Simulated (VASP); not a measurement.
All values below come from PBE GGA, VASP's PBE PAW potentials (set 64) (plane waves; VASP).

Input for VASP

**KPOINTS**
```
Automatic
0
Gamma
  8 8 8
0 0 0
```

POSCAR:
```
SrS
1
    0.0000000000     3.0311700771     3.0311700771
    3.0311700771     0.0000000000     3.0311700771
    3.0311700771     3.0311700771     0.0000000000
Sr S
1 1
Direct
  0.0000000000   0.0000000000   0.0000000000
  0.5000000000   0.5000000000   0.5000000000
```

INCAR:
```
SYSTEM = SrS
PREC = Accurate
ENCUT = 480
EDIFF = 1E-7
NELM = 100
ALGO = Normal
LREAL = .FALSE.
LASPH = .TRUE.
ISMEAR = 0
SIGMA = 0.05
GGA = PE
LMAXMIX = 4
LWAVE = .FALSE.
LCHARG = .FALSE.
ISIF = 2
```

POTCAR, in this order: Sr_sv S (PBE.64 set). Program: vasp_std.

Output of the run:

### OSZICAR
```
       N       E                     dE             d eps       ncg     rms          rms(c)
DAV:   1     0.700448756470E+02    0.70045E+02   -0.72363E+03   696   0.113E+03
DAV:   2    -0.646259379602E+01   -0.76507E+02   -0.70986E+02   908   0.210E+02
DAV:   3    -0.103056000721E+02   -0.38430E+01   -0.38212E+01   948   0.447E+01
DAV:   4    -0.104602715473E+02   -0.15467E+00   -0.15453E+00  1064   0.830E+00
DAV:   5    -0.104623189975E+02   -0.20475E-02   -0.20473E-02   932   0.982E-01    0.153E+01
DAV:   6    -0.100537942096E+02    0.40852E+00   -0.95197E-01   832   0.513E+00    0.105E+01
DAV:   7    -0.100592817578E+02   -0.54875E-02   -0.33949E-01  1068   0.365E+00    0.376E+00
DAV:   8    -0.100614748012E+02   -0.21930E-02   -0.47857E-02   832   0.138E+00    0.617E-01
DAV:   9    -0.100613350402E+02    0.13976E-03   -0.24236E-03   900   0.342E-01    0.202E-01
DAV:  10    -0.100619247692E+02   -0.58973E-03   -0.62213E-04   836   0.180E-01    0.383E-02
DAV:  11    -0.100619666482E+02   -0.41879E-04   -0.70477E-05   872   0.596E-02    0.197E-02
DAV:  12    -0.100619750451E+02   -0.83969E-05   -0.13592E-05   844   0.293E-02    0.199E-02
DAV:  13    -0.100619752134E+02   -0.16835E-06   -0.83559E-07  1128   0.514E-03    0.116E-02
DAV:  14    -0.100619749809E+02    0.23251E-06   -0.30134E-07   876   0.332E-03    0.524E-03
DAV:  15    -0.100619749124E+02    0.68499E-07   -0.93547E-08   640   0.211E-03
   1 F= -.10061975E+02 E0= -.10061975E+02  d E =-.542046E-15
```

OUTCAR:
```
------------------------ aborting loop because EDIFF is reached ----------------------------------------
  FORCE on cell =-STRESS in cart. coord.  units (eV):
  Direction    XX          YY          ZZ          XY          YZ          ZX
  --------------------------------------------------------------------------------------
  Total       -0.0018155     -0.0018155     -0.0018155      0.0000000      0.0000000      0.0000000
  in kB       -0.0522211     -0.0522211     -0.0522211      0.0000000      0.0000000      0.0000000
  external PRESSURE =      -0.0522211 kB  Pullay stress =       0.0000000 kB
  volume of cell :       55.70
      direct lattice vectors                 reciprocal lattice vectors
     0.000000000  3.031170077  3.031170077    -0.164952803  0.164952803  0.164952803
     3.031170077  0.000000000  3.031170077     0.164952803 -0.164952803  0.164952803
     3.031170077  3.031170077  0.000000000     0.164952803  0.164952803 -0.164952803
 POSITION                                       TOTAL-FORCE (eV/Angst)
 -----------------------------------------------------------------------------------
      0.00000      0.00000      0.00000         0.000000      0.000000      0.000000
      3.03117      3.03117      3.03117        -0.000000     -0.000000     -0.000000
 -----------------------------------------------------------------------------------
    total drift:                                0.000000     -0.000000     -0.000000
  FREE ENERGIE OF THE ION-ELECTRON SYSTEM (eV)
  ---------------------------------------------------
  free  energy   TOTEN  =       -10.0619749124 eV

  energy  without entropy=      -10.0619749124  energy(sigma->0) =      -10.06197491
```
(Selected blocks of OUTCAR.)

The compound is SrS in the rock salt structure. It was relaxed first.
